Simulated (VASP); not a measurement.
Given:

```yaml
crystal:
  lattice:
    - [0.00000, 1.78160, 1.78160]
    - [1.78160, 0.00000, 1.78160]
    - [1.78160, 1.78160, 0.00000]
  atoms:
    - { symbol: Cu, position: [0.00000, 0.00000, 0.00000] }
```

All values below come from PBEsol GGA, VASP's PBE PAW potentials (set 64) (plane waves; VASP). Numerical set-up: 480 eV cut-off, 22×22×22 Γ-centred mesh, first-order Methfessel-Paxton smearing of 0.10 eV, potentials Cu.

Each row applies one change to this cell, which was relaxed at other settings and keeps the small stress of the first row; at a fixed cut-off the stress holds a Pulay part, so it need not integrate to ΔE exactly. Stress is in GPa, positive when the cell is compressed.

| change | ΔE (meV/atom) | σxx | σyy | σzz | largest shear component, with its sign (GPa) | largest force (eV/Å) |
|---|---|---|---|---|---|---|
| none | 0.0 | 0.42 | 0.42 | 0.42 | 0.00 | 0.000 |
| isotropic strain of +0.5 % | 0.4 | -2.01 | -2.01 | -2.01 | 0.00 | 0.000 |
| isotropic strain of -0.5 % | 2.3 | 3.06 | 3.06 | 3.06 | 0.00 | 0.000 |
| isotropic strain of +1.0 % | 3.3 | -4.26 | -4.26 | -4.26 | 0.00 | 0.000 |
| isotropic strain of -1.0 % | 7.5 | 5.91 | 5.91 | 5.91 | 0.00 | 0.000 |
| isotropic strain of +1.5 % | 8.6 | -6.33 | -6.33 | -6.33 | 0.00 | 0.000 |
| isotropic strain of -1.5 % | 15.6 | 9.00 | 9.00 | 9.00 | 0.00 | 0.000 |
| isotropic strain of +2.0 % | 16.1 | -8.23 | -8.23 | -8.23 | 0.00 | 0.000 |
| isotropic strain of -2.0 % | 27.1 | 12.33 | 12.33 | 12.33 | 0.00 | 0.000 |
| isotropic strain of +2.5 % | 25.7 | -9.97 | -9.97 | -9.97 | 0.00 | 0.000 |
| isotropic strain of -2.5 % | ? | ? | ? | ? | ? | ? |
| isotropic strain of +3.0 % | ? | ? | ? | ? | ? | ? |
| isotropic strain of -3.0 % | 60.2 | 19.79 | 19.79 | 19.79 | 0.00 | 0.000 |

Question: Complete the blanks.

Answer: 
- isotropic strain of +3.0 %, ΔE (meV/atom): 37.3
- isotropic strain of +3.0 %, σxx: -11.56
- isotropic strain of +3.0 %, σyy: -11.56
- isotropic strain of +3.0 %, σzz: -11.56
- isotropic strain of +3.0 %, largest shear component, with its sign (GPa): 0.00
- isotropic strain of +3.0 %, largest force (eV/Å): 0.000
- isotropic strain of -2.5 %, ΔE (meV/atom): 41.8
- isotropic strain of -2.5 %, σxx: 15.92
- isotropic strain of -2.5 %, σyy: 15.92
- isotropic strain of -2.5 %, σzz: 15.92
- isotropic strain of -2.5 %, largest shear component, with its sign (GPa): 0.00
- isotropic strain of -2.5 %, largest force (eV/Å): 0.000

Failed runs are left out, and for metals the shear rows, which the mesh's noise covers.

The compound is Cu in the fcc structure.
